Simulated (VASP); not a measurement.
Data:

```yaml
crystal:
  lattice:
    - [-2.22764, 2.22764, 2.22764]
    - [2.22764, -2.22764, 2.22764]
    - [2.22764, 2.22764, -2.22764]
  atoms:
    - { symbol: Eu, position: [0.00000, 0.00000, 0.00000] }
```

The numbers are results of PBE GGA, VASP's PBE PAW potentials (set 64) (plane waves; VASP), not measurements. Settings: 480 eV cut-off, 10×10×10 Γ-centred mesh, first-order Methfessel-Paxton smearing of 0.10 eV, potentials Eu_2.

The 4f electrons are frozen in the core of the lanthanide potential, so the 4f levels and their magnetism are missing from this metal.

Stress in GPa, positive for a compressed cell; the cube axes lie along x, y and z, and the ions stay on their sites.

| strain | σxx | σyy | σzz |
|---|---|---|---|
| none | 0.00 | 0.00 | 0.00 |
| εyy = +0.5 % | -0.05 | -0.09 | -0.05 |
| εxx = +1.5 % | -0.26 | -0.14 | -0.14 |
| εyy = -1.0 % | 0.11 | 0.20 | 0.11 |
| εzz = +1.5 % | -0.14 | -0.14 | -0.26 |

Problem. Fit C11 and C12 to these rows, and predict the stress for εxx = +3.0 %, εyy = +3.0 %, εzz = +3.0 %.

Solution. Least squares on Δσ_i = −C11 ε_i − C12 (ε_j + ε_k) over all components shown gives C11 = 18 GPa and C12 = 10 GPa, and so σxx, σyy, σzz = -1.11, -1.11, -1.11 GPa. The run gave -0.99, -0.99, -0.99 GPa; the difference holds the non-linear terms and numerical noise.

Left out are shears, moved atoms, failed runs and, from the fit, strains over 2.5 %.

The compound is Eu in the bcc structure.
